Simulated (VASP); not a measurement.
Input:

```
CELL_PARAMETERS angstrom
      0.00000     3.05769     3.05769
      3.05769     0.00000     3.05769
      3.05769     3.05769     0.00000
ATOMIC_POSITIONS crystal
  Cd 0.00000 0.00000 0.00000
  Te 0.50000 0.50000 0.50000
```

Computed with PBE GGA, VASP's PBE PAW potentials (set 64) (plane waves; VASP). Settings: 400 eV cut-off, Gaussian smearing of 0.050 eV, potentials Cd Te.

Unless said otherwise, spin-orbit coupling is left out, though it shifts the bands of the heavy elements here.

Problem. What does the run give for the band gap (along the path) with the smallest direct gap where there is one?

Solution. 
| Property | Result |
|---|---|
| band gap (along the path) | none (metal, semimetal or under 0.01 eV) |

The absolute energy has meaning only against runs of the same code, potentials and settings.

The structure was generated: CdTe was put into the rock salt type (Fm-3m), which need not be its known phase. It was relaxed first.
